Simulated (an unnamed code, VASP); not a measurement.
## Cross-check of HfS2 between VASP and the unnamed code

One calculation is typed for both programs; each brings its own data sets. How far apart do they land? Of the first pair: The structure shown is the start of the unnamed-code relaxation below; VASP solves that cell, so the two are compared at the walk's first step.

Calculated with the unnamed code; plane waves, with VASP 6.6.1 beside it; PBE with D3(BJ).

## Step 1: Set-up

Symmetry: P-3m1, No. 164, trigonal system. Conventional cell: a = 3.600 Å, b = 3.600 Å, c = 5.850 Å, α = 90.00°, β = 90.00°, γ = 120.00°. Nearest to S lie 3 Hf at 2.53 Å. Nearest to Hf lie 6 S at 2.53 Å. Farther neighbours and most contacts between anions are not listed.

Coordinates:

```cif
data_structure
_symmetry_space_group_name_H-M 'P-3m1'
_symmetry_Int_Tables_number 164
_cell_length_a 3.6000
_cell_length_b 3.6000
_cell_length_c 5.8500
_cell_angle_alpha 90.000
_cell_angle_beta 90.000
_cell_angle_gamma 120.000
_cell_volume 65.66
loop_
_atom_site_label
_atom_site_type_symbol
_atom_site_symmetry_multiplicity
_atom_site_Wyckoff_symbol
_atom_site_fract_x
_atom_site_fract_y
_atom_site_fract_z
_atom_site_occupancy
S1 S 2 d 0.33333 0.66667 0.75214 1
Hf1 Hf 1 a 0.00000 0.00000 0.00000 1
```

## Step 2: unnamed code: relaxation, PBE with D3(BJ)

The unnamed code runs on its default PAW (the set named soft_2) files.

The two programs are compared at the cell with which this relaxation starts, whose forces are those of its first step.

The input, input.yaml:

```yaml
crystal:
  lattice:
    - [3.6, 0.0, 0.0]
    - [-1.8, 3.1176914536, 0.0]
    - [0.0, 0.0, 5.85]
  atoms:
    - { symbol: S, position: [0.3333333333, 0.6666666667, 0.0] }
    - { symbol: Hf, position: [0.0, 0.0, 0.2478632479] }
    - { symbol: S, position: [0.6666666667, 0.3333333333, 0.4957264957] }
kpoints:
  mp_grid: { grid: [8, 8, 4] }
scf:
  occupations: { method: fixed }
  max_iter: 120
hamiltonian:
  xc: pbe
  dispersion: d3bj
output: {}
relax:
  f_tol: 0.01
  max_steps: 40
  cell: { fix: [a, b, angles] }
```

The run is started by

```
dft run input.yaml --threads 4 --pin off --max-ram 10240MiB --backend cpu --events-out ev --progress --plain --runs-dir out
```

Numbers of over 12 decimals in the logs are rounded to 6 here.

What it wrote:

```text
Engine: dft, x86_64-unknown-linux-gnu
Pseudopotentials: kind: paw
Pseudopotential: S, paw, valence charge 6, recommended cutoff 420 eV (normal), S.paw
Pseudopotential: Hf, paw, valence charge 26, recommended cutoff 420 eV (normal), Hf.paw
Functional definition: PBE
  parameter kappa = 0.804
  parameter beta = 0.066725
  exchange = pbe_x(kappa = kappa, mu = beta*pi^2/3)
  correlation = pbe_c(beta = beta)
Crystal: 3 atoms, lattice volume = 65.659 Å³
Basis set: ecut = 420 eV, 1279 PW (Γ), exchange–correlation on 50×50×80 points (8 copies of the dense FFT grid, shifted against one another)
Bands: 23, of which v1, the nominal top of the filled ones, is band 19 counted from 1 (18 counted from 0)
Symmetry: 12 space group operations
Space group: P-3m1 (ITA 164), of the structure as read, at distance tolerance 4.0e-5 Å
k-points: 35 of 256
Non-local potential: S, projectors of the file, l = 0: 2, l = 1: 2, l = 2: 2
Non-local potential: Hf, projectors of the file, l = 0: 3, l = 1: 2, l = 2: 2, l = 3: 3
PAW form: soft (Blöchl's): semilocal exchange-correlation on the pseudo side does not see the compensation charge
PAW one-centre angular grid: S, 110 points (default); XC on 64 Gauss nodes
PAW one-centre angular grid: Hf, 590 points (default); XC on 64 Gauss nodes
Initial density: superposition of atomic densities (neutral atoms: chi_scale 0, normalization atom), corrected by the library's trained network
Initial wavefunctions: pseudopotential atomic-orbital guess
Functional: x = pbe(κ = 0.804, μ = 0.219515), c = pbe(β = 0.066725)
SCF iter   1: F=—  HF=-17531.158852 eV  |F-HF|=—  |Δ(HF+E_count)|=         —  Δρ=1.38e-3  dr2=5.32e-4  ethr=1.77e-3  ⟨swp⟩=5.0  Hψ=3046  notcnv=0  defer=68
preconditioner: auto → Resta (q_TF=auto, 2.491 Å⁻¹)  ε∞=5.6  [insulator: Δε(μ)=0.956 eV  Ē_g=11.762 eV  n_scr=22 (ndim 8)  ℏωp=25.1 eV  f_vac=0.060  ε∞_Penn≈5.6]
SCF iter   2: F=—  HF=-17531.158429 eV  |F-HF|=—  |Δ(HF+E_count)|=   4.23e-4  Δρ=8.33e-4  dr2=2.26e-4  ethr=1.40e-6  ⟨swp⟩=2.9  Hψ=1865  notcnv=0  defer=70
SCF iter   3: F=—  HF=-17531.158767 eV  |F-HF|=—  |Δ(HF+E_count)|=   3.38e-4  Δρ=1.88e-4  dr2=7.28e-5  ethr=5.94e-7  ⟨swp⟩=2.0  Hψ=1303  notcnv=0  defer=70
SCF iter   4: F=—  HF=-17531.158830 eV  |F-HF|=—  |Δ(HF+E_count)|=   6.28e-5  Δρ=9.06e-5  dr2=1.58e-5  ethr=1.92e-7  ⟨swp⟩=2.7  Hψ=1316  notcnv=0
SCF iter   5: F=—  HF=-17531.158834 eV  |F-HF|=—  |Δ(HF+E_count)|=   4.54e-6  Δρ=5.00e-5  dr2=2.78e-6  ethr=4.15e-8  ⟨swp⟩=2.0  Hψ=1259  notcnv=0
SCF iter   6: F=—  HF=-17531.158833 eV  |F-HF|=—  |Δ(HF+E_count)|=   7.33e-7  Δρ=2.19e-5  dr2=4.85e-7  ethr=7.33e-9  ⟨swp⟩=2.0  Hψ=1415  notcnv=0
SCF iter   7: F=-17531.158834 eV  HF=-17531.158834 eV  |F-HF|=5.20e-8  |Δ(HF+E_count)|=   3.64e-7  Δρ=6.11e-6  dr2=2.98e-8  ethr=2.63e-10  ⟨swp⟩=3.1  Hψ=3573  notcnv=0
SCF 1 converged in 7 iterations: F = -17531.158834 eV  dr2 = 2.98e-8
  greatest PAW one-centre occupation: 0.999 electrons in one spin orbital (limit 2), on the Hf atom at site 1 (counted from 0), in its partial waves of l = 0
relax step   1: F+E_penalty+E_count = -17531.15883390 eV  Δ(F+E_penalty+E_count) = +0.000e0 eV  max|allowed force component| = 1.458e-1 eV/Å  Δτ_max = 0.0000 Å  P = +0.648 GPa  Ω = 65.659 Å³  fix = [a, b, alpha, beta, gamma]  reactions: a +0.778, b +0.778 GPa  (7 SCF iters, dr2 threshold 1.00e-7 eV, accepted)
[...]
relax step   2: F+E_penalty+E_count = -17531.15930686 eV  Δ(F+E_penalty+E_count) = -4.730e-4 eV  max|allowed force component| = 1.907e-1 eV/Å  Δτ_max = 0.0462 Å  P = -0.623 GPa  Ω = 64.646 Å³  energy of the carried Pulay correction = +1.513e-4 eV  fix = [a, b, alpha, beta, gamma]  reactions: a -0.385, b -0.385 GPa  (6 SCF iters, dr2 threshold 3.00e-7 eV, accepted)
[...]
relax step   3: F+E_penalty+E_count = -17531.16206650 eV  Δ(F+E_penalty+E_count) = -2.760e-3 eV  max|allowed force component| = 1.117e-2 eV/Å  Δτ_max = 0.0193 Å  P = +0.117 GPa  Ω = 64.910 Å³  energy of the carried Pulay correction = +1.117e-4 eV  fix = [a, b, alpha, beta, gamma]  reactions: a +0.255, b +0.255 GPa  (6 SCF iters, dr2 threshold 3.00e-7 eV, accepted)
[...]
relax step   4: F+E_penalty+E_count = -17531.16212810 eV  Δ(F+E_penalty+E_count) = -6.160e-5 eV  max|allowed force component| = 1.306e-3 eV/Å  Δτ_max = 0.0013 Å  P = +0.194 GPa  Ω = 64.806 Å³  energy of the carried Pulay correction = +1.273e-4 eV  fix = [a, b, alpha, beta, gamma]  reactions: a +0.306, b +0.306 GPa  (5 SCF iters, dr2 threshold 6.41e-8 eV, accepted)
[...]
relax step   5: F+E_penalty+E_count = -17531.16201040 eV  Δ(F+E_penalty+E_count) = +1.177e-4 eV  max|allowed force component| = 1.251e-3 eV/Å  Δτ_max = 0.0000 Å  P = +0.193 GPa  Ω = 64.806 Å³  fix = [a, b, alpha, beta, gamma]  reactions: a +0.305, b +0.305 GPa  stress off target by 3.11e-2 GPa on what of the cell is left free  SCF on the basis re-selected at this cell (its energy is not comparable with the rows above)  (6 SCF iters)
basis re-selected at this cell: Δ(F+E_penalty+E_count) = +1.177e-4 eV, ΔP = -0.001 GPa vs the last step (what re-selecting the basis moved, of the pressure what is left beyond the Pulay correction that the steps carried, after the strain that the cell walked since its last selection, with what the two solves' SCF thresholds leave and, on support functions, any second-order correction that the steps lacked; it is no m [...]
SCF converged after 6 iterations
Free energy (F): -17531.162010 eV
Harris-Foulkes:  -17531.162010 eV  (|F-HF|=7.28e-12)
Internal energy: -17531.162010 eV  (E = F + TS)
E sigma→0 (E₀):  -17531.162010 eV
Fermi energy:    9.689575 eV
--- Per-component energies (eV) ---
  E_band       = -189.135330
  E_kinetic    = 635.298844
  E_local      = -8014.759909  (includes V_loc(G=0)·N_el)
  E_nonlocal   = -1186.746584
  E_hartree    = 3701.755516
  E_xc         = -494.477509
  E_vxc        = -441.314447  (∫ρ·V_xc dr)
  E_paw        = -8127.551055  (= ΣΔE_a)
  E_vpaw       = 1414.875862  (= ΣTr[D̂ρ^β])
  E_aug_tail   = 0.000002  (compensation charges beyond the density's cutoff)
  E_ewald      = -4043.656298
  E_disp       = -1.025016  (pairwise vdW)
  E_smearing   = -0.000000  (= −TS)
  E_closure    = 0.000000  (closes the sum)
  Σ components = -17531.162010   (vs F -17531.162010, Δ=0.00e0)
--- Forces (eV/Å), atoms counted from 1 ---
  atom   1  S     -0.00000000     0.00000000     0.00125127
  atom   2  Hf     0.00000000    -0.00000000     0.00000000
  atom   3  S      0.00000000    -0.00000000    -0.00125127
  max |Σ_I F_I| component: 9.25e-18 eV/Å
--- Stress (GPa, compression-positive) ---
        0.305185      -0.000000      -0.000000
       -0.000000       0.305185      -0.000000
       -0.000000      -0.000000      -0.031084
  P = ⅓ Tr σ = 0.1931 GPa (1.931 kbar)
--- Relaxed structure (4 steps of the walk, 4 accepted, 1 SCFs on fresh bases) ---
  F+E_penalty+E_count = -17531.16201040 eV   max|allowed force component| = 1.251e-3 eV/Å   (the final SCF, on the basis selected at the relaxed cell)
  cell:  # Å, volume = 64.8058 Å³
    - [3.600000, 0, 0]
    - [-1.800000, 3.117691, 0]
    - [0, 0, 5.774022]
  atoms:
    - { symbol: S, position: [0.333333, 0.666667, -0.00482119] }
    - { symbol: Hf, position: [0, 0, 0.247863] }
    - { symbol: S, position: [0.666667, 0.333333, 0.500548] }
```

It took 4.4 s on 4 threads of Intel Xeon Platinum 8488C (Sapphire Rapids), shared host; peak memory 0.45 GiB.

## Step 3: VASP: single point, PBE with D3(BJ), start cell, pair 1

The same cell, functional and mesh now go to VASP, with its own data sets.

Lines of VASP's logs that name or quote its potential files are left out.

The input, INCAR:

```
SYSTEM = HfS2
PREC = Accurate
ENCUT = 400
EDIFF = 1E-06
NELM = 120
ISMEAR = 0
SIGMA = 0.01
LREAL = .FALSE.
ALGO = Normal
GGA = PE
IVDW = 12
NBANDS = 17
LASPH = .TRUE.
LORBIT = 11
LWAVE = .FALSE.
LCHARG = .FALSE.
ISIF = 2
GGA_COMPAT = .FALSE.
EFERMI = MIDGAP
```

The input, POSCAR:

```
HfS2
1.0
    3.6000000000      0.0000000000      0.0000000000
   -1.8000000000      3.1176910000      0.0000000000
    0.0000000000      0.0000000000      5.8500000000
S Hf
2 1
Direct
    0.3333333333      0.6666666667      0.0000000000
    0.6666666667      0.3333333333      0.4957264957
    0.0000000000      0.0000000000      0.2478632479
```

The input, KPOINTS:

```
Automatic mesh
0
Gamma
8 8 4
0 0 0
```

PAW data sets: S and Hf_pv (PBE family, release 64).

The run is started by

```
mpirun -np 1 vasp_std
```

What it wrote:

```text
[banner, memory and clock lines left out]
running    1 mpi-ranks, on    1 nodes
 distrk:  each k-point on    1 cores,    1 groups
 distr:  one band on    1 cores,    1 groups

 POSCAR found type information on POSCAR S Hf
 POSCAR found :  2 types and       3 ions
 LDA part: xc-table for (Slater+PW92), standard interpolation
 POSCAR, INCAR and KPOINTS ok, starting setup
 FFT: planning ... GRIDC
 FFT: planning ... GRID_SOFT
 FFT: planning ... GRID
 WAVECAR not read
 entering main loop
       N       E                     dE             d eps       ncg     rms          rms(c)
DAV:   1     0.809340960184E+02    0.80934E+02   -0.98147E+03  1190   0.949E+02
DAV:   2    -0.201292541729E+02   -0.10106E+03   -0.99010E+02  1549   0.221E+02
DAV:   3    -0.245811338981E+02   -0.44519E+01   -0.44405E+01  1610   0.423E+01
DAV:   4    -0.246308578531E+02   -0.49724E-01   -0.49704E-01  1657   0.519E+00
DAV:   5    -0.246319114954E+02   -0.10536E-02   -0.10534E-02  1719   0.688E-01    0.506E+01
DAV:   6    -0.229712369420E+02    0.16607E+01   -0.46481E+00  1374   0.104E+01    0.374E+01
DAV:   7    -0.229346012967E+02    0.36636E-01   -0.16908E+00  1599   0.754E+00    0.337E+00
DAV:   8    -0.228763092678E+02    0.58292E-01   -0.26326E-01  1465   0.297E+00    0.184E+00
DAV:   9    -0.228728773110E+02    0.34320E-02   -0.28761E-02  1558   0.101E+00    0.711E-01
DAV:  10    -0.228730146077E+02   -0.13730E-03   -0.30350E-03  1483   0.297E-01    0.366E-01
DAV:  11    -0.228730843180E+02   -0.69710E-04   -0.17557E-04  1573   0.891E-02    0.214E-01
DAV:  12    -0.228730748923E+02    0.94256E-05   -0.42542E-05  1468   0.354E-02    0.293E-02
DAV:  13    -0.228730769845E+02   -0.20921E-05   -0.57051E-06  1539   0.140E-02    0.743E-03
DAV:  14    -0.228730771699E+02   -0.18542E-06   -0.49727E-07  1016   0.431E-03
   1 F= -.23882215E+02 E0= -.23882215E+02  d E =0.000000E+00
```

From OUTCAR (step 3):

```text
ion  position               nearest neighbor table
   1  0.333  0.667  0.000-   3 2.53   3 2.53   3 2.53
   2  0.667  0.333  0.496-   3 2.53   3 2.53   3 2.53
   3  0.000  0.000  0.248-   2 2.53   1 2.53   2 2.53   2 2.53   1 2.53   1 2.53

  LATTYP: Found a hexagonal cell.
 ALAT       =     3.6000000000
 C/A-ratio  =     1.6250000000

 Subroutine GETGRP returns: Found 12 space group operations
 (whereof  6 operations were pure point group operations)

The static configuration has the point symmetry C_3v.
 The point group associated with its full space group is D_3d.

 Found     35 irreducible k-points:

   k-points           NKPTS =     35   k-points in BZ     NKDIM =     35   number of bands    NBANDS=     17

   dimension x,y,z NGX =    24 NGY =   24 NGZ =   40
   dimension x,y,z NGXF=    48 NGYF=   48 NGZF=   80

   ENCUT  =  400.0 eV  29.40 Ry    5.42 a.u.   5.87  5.87  9.54*2*pi/ulx,y,z

   NELECT =      22.0000    total number of electrons

 k-points in reciprocal lattice and weights: Automatic mesh
   0.00000000  0.00000000  0.00000000       0.004
   0.12500000  0.00000000  0.00000000       0.023
   0.25000000  0.00000000  0.00000000       0.023
   0.37500000  0.00000000  0.00000000       0.023
   0.50000000  0.00000000  0.00000000       0.012
   0.12500000  0.12500000  0.00000000       0.023
   0.25000000  0.12500000  0.00000000       0.047
   0.37500000  0.12500000  0.00000000       0.047
   0.25000000  0.25000000  0.00000000       0.023
[...]
0.25000000  0.25000000  0.50000000       0.023
   0.37500000  0.25000000  0.50000000       0.023

 average (electrostatic) potential at core
       1 -87.0394       2 -87.0394       3 -39.0002

 E-fermi :   3.9853

 k-point     1 :       0.0000    0.0000    0.0000
  band No.  band energies     occupation
    ...
      7       0.7052      2.00000
      8       0.7052      2.00000
      9       3.4199      2.00000
     10       3.4199      2.00000
     11       3.4954      2.00000
     12       5.4705      0.00000
     13       5.4705      0.00000
     14       6.0322      0.00000
     15       8.8771      0.00000
     16       8.8771      0.00000
    ...

 k-point     2 :       0.1250    0.0000    0.0000
  band No.  band energies     occupation
    ...
      7       0.4956      2.00000
      8       0.7985      2.00000
      9       2.3622      2.00000
     10       3.0055      2.00000
     11       3.4808      2.00000
     12       5.4349      0.00000
     13       5.9673      0.00000
     14       6.3161      0.00000
     15       8.5054      0.00000
     16       8.8750      0.00000
    ...

 k-point     3 :       0.2500    0.0000    0.0000
  band No.  band energies     occupation
    ...
      7       0.2132      2.00000
      8       0.7553      2.00000
      9       0.9748      2.00000
     10       2.4363      2.00000
     11       2.9677      2.00000
     12       5.0616      0.00000
     13       6.7169      0.00000
     14       6.9303      0.00000
     15       9.0434      0.00000
     16       9.1630      0.00000
    ...

 Edisp (eV)   -1.00914

  Total       0.07005     0.07005    -0.04806     0.00000     0.00000    -0.00000
  in kB       1.70934     1.70934    -1.17282     0.00000     0.00000    -0.00000
  external pressure =        0.75 kB  Pullay stress =        0.00 kB

  energy-cutoff  :      400.00
  volume of cell :       65.66
      direct lattice vectors                 reciprocal lattice vectors
     3.600000000  0.000000000  0.000000000     0.277777778  0.160375098  0.000000000
    -1.800000000  3.117691000  0.000000000     0.000000000  0.320750196  0.000000000
     0.000000000  0.000000000  5.850000000     0.000000000  0.000000000  0.170940171

 POSITION                                       TOTAL-FORCE (eV/Angst)
 -----------------------------------------------------------------------------------
     -0.00000      2.07846      0.00000        -0.000000      0.000000     -0.081916
      1.80000      1.03923      2.90000         0.000000     -0.000000      0.081916
      0.00000      0.00000      1.45000        -0.000000     -0.000000     -0.000000
 -----------------------------------------------------------------------------------
    total drift:                               -0.000000      0.000000     -0.000025

  FREE ENERGIE OF THE ION-ELECTRON SYSTEM (eV)
  ---------------------------------------------------
  free  energy   TOTEN  =       -23.8822150733 eV

  energy  without entropy=      -23.8822150733  energy(sigma->0) =      -23.88221507

 total charge
# of ion       s       p       d       tot
------------------------------------------
    1        1.343   2.432   0.000   3.776
    2        1.343   2.432   0.000   3.776
    3        0.313   6.538   1.457   8.308
--------------------------------------------------
tot          2.999  11.403   1.457  15.859

[... 3 further parts left out ...]
```

The run ends at a pressure of 0.07 GPa, with forces up to 0.082 eV/Å.

[end of part 1 of 2]

[Lines on the potential files, build, host, timing and source positions are cut from VASP's logs without a mark.]

[Logs are printed without paths, hosts, clocks, repeated set-up lines and the standing remarks that a program may print on its own settings, such as how far it seeks lower states.]

[Hosts, paths, dates, database ids (printed as entryN), source tags and the programs' standing remarks are cut or masked in the printed files.]

[VASP runs that did not converge can be left out without a line of their own.]
